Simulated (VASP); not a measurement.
# PtCl2 (Fm-3m) in VASP: notebook, part 2 of 2

VASP 6.6.1. Earlier steps stand in the parts before.

## (3) Electric field gradients, PBE

INCAR reads:

```
SYSTEM = PtCl2
PREC     = Accurate       ! precision mode
ENCUT    = 520            ! plane-wave cutoff, eV
EDIFF    = 1E-8           ! SCF threshold, eV
ISMEAR   = -1             ! smearing method
SIGMA    = 0.05           ! smearing width, eV
LREAL    = .False.        ! projectors in reciprocal space
LASPH    = .True.         ! aspherical terms in the spheres
NELM     = 100            ! most SCF steps
ALGO     = Normal         ! electronic algorithm
ISIF     = 2              ! what is computed and relaxed
LWAVE    = .False.        ! write WAVECAR
LCHARG   = .False.        ! write CHGCAR
GGA      = PE             ! functional
LEFG     = .True.       
NBANDS   = 19             ! bands
```

KPOINTS reads:

```
regular mesh
0
Gamma
  13 13 13
  0 0 0
```

POSCAR reads:

```
PtCl2
1.0
    0.0000000000      3.1371130726      3.1371130726
    3.1371130726      0.0000000000      3.1371130726
    3.1371130726      3.1371130726      0.0000000000
Pt Cl
1 2
Direct
    0.0000000000      0.0000000000      0.0000000000
    0.2500000000      0.2500000000      0.2500000000
    0.7500000000      0.7500000000      0.7500000000
```

Potentials or basis: VASP PAW PBE potentials, release 64 (Pt, Cl).

Launch:

```sh
> cat potpaw_PBE.64/Pt/POTCAR potpaw_PBE.64/Cl/POTCAR > POTCAR
> mpirun -np 1 vasp_std > vasp.out
```

OUTCAR:

```text
SYSTEM = PtCl2
   PREC = Accurate
   ENCUT = 520
   EDIFF = 1E-8
   ISMEAR = -1
   LREAL = .False.
   LASPH = .True.
   NELM = 100
   ISIF = 2
   GGA = PE

 ion  position               nearest neighbor table
   1  0.000  0.000  0.000-   3 2.72   3 2.72   3 2.72   2 2.72   3 2.72   2 2.72   2 2.72   2 2.72

   2  0.250  0.250  0.250-   1 2.72   1 2.72   1 2.72   1 2.72
   3  0.750  0.750  0.750-   1 2.72   1 2.72   1 2.72   1 2.72

  LATTYP: Found a face centered cubic cell.
 ALAT       =     6.2742261452

  Lattice vectors:

 A1 = (   0.0000000000,   3.1371130726,   3.1371130726)
 A2 = (   3.1371130726,   0.0000000000,   3.1371130726)
 A3 = (   3.1371130726,   3.1371130726,   0.0000000000)

Analysis of symmetry for initial positions (statically):
=====================================================================
 Subroutine PRICEL returns:
[... 727 lines left out ...]
     3.137113073  0.000000000  3.137113073     0.159382205 -0.159382205  0.159382205
     3.137113073  3.137113073  0.000000000     0.159382205  0.159382205 -0.159382205

 POSITION                                       TOTAL-FORCE (eV/Angst)
 -----------------------------------------------------------------------------------
      0.00000      0.00000      0.00000        -0.000000     -0.000000      0.000000
      1.56856      1.56856      1.56856        -0.000000     -0.000000     -0.000000
      4.70567      4.70567      4.70567         0.000000      0.000000      0.000000
 -----------------------------------------------------------------------------------
    total drift:                                0.000000      0.000000      0.000000

  FREE ENERGIE OF THE ION-ELECTRON SYSTEM (eV)
  ---------------------------------------------------
  free  energy   TOTEN  =        -8.5215658678 eV

  energy  without entropy=       -8.4579494357  energy(sigma->0) =       -8.48975765

 Electric field gradients (V/A^2)
---------------------------------------------------------------------
 ion       V_xx      V_yy      V_zz      V_xy      V_xz      V_yz
---------------------------------------------------------------------
   1      -0.000    -0.000    -0.000    -0.000    -0.000    -0.000
   2       0.000    -0.000    -0.000     0.000     0.000     0.000
   3       0.000    -0.000    -0.000     0.000     0.000     0.000
---------------------------------------------------------------------

 Electric field gradients after diagonalization (V/A^2)
 (convention: |V_zz| > |V_xx| > |V_yy|)
----------------------------------------------------------------------
 ion       V_xx      V_yy      V_zz     asymmetry (V_yy - V_xx)/ V_zz
----------------------------------------------------------------------
   1       0.000     0.000    -0.001       0.000
   2      -0.000    -0.000     0.000       0.000
   3      -0.000    -0.000     0.000       0.000
----------------------------------------------------------------------

           NMR quadrupolar parameters

 Cq : quadrupolar parameter    Cq=e*Q*V_zz/h
 eta: asymmetry parameters     (V_yy - V_xx)/ V_zz
 Q  : nuclear electric quadrupole moment in mb (millibarn)
----------------------------------------------------------------------
 ion       Cq(MHz)       eta       Q (mb)
----------------------------------------------------------------------
   1      -0.000       0.000       1.000
   2       0.000       0.000       1.000
   3       0.000       0.000       1.000
----------------------------------------------------------------------
```

Run time: 47 s. Hardware: 1 thread of Intel Xeon 6975P-C (Granite Rapids), shared host; peak memory 0.25 GiB.

What came out:

```
Free energy            : -8.5216 eV
Pressure               : -0.1 GPa
Band gap on the k mesh : none (metal or under the smearing width)
```

Levels at points of the mesh, in eV from the Fermi level:
```csv
k point,band 10,band 11,band 12,band 13,band 14,band 15
"(0.00, 0.00, 0.00)",-2.21,0.31,0.31,0.31,1.21,5.39
```

Electric field gradients, principal values (V/Å²):
```tsv
atom	Vxx	Vyy	Vzz
1 Pt	0.000	0.000	-0.001
2 Cl	0.000	0.000	0.000
3 Cl	0.000	0.000	0.000
```

Spin-orbit coupling is left out, which matters for the levels of Pt.
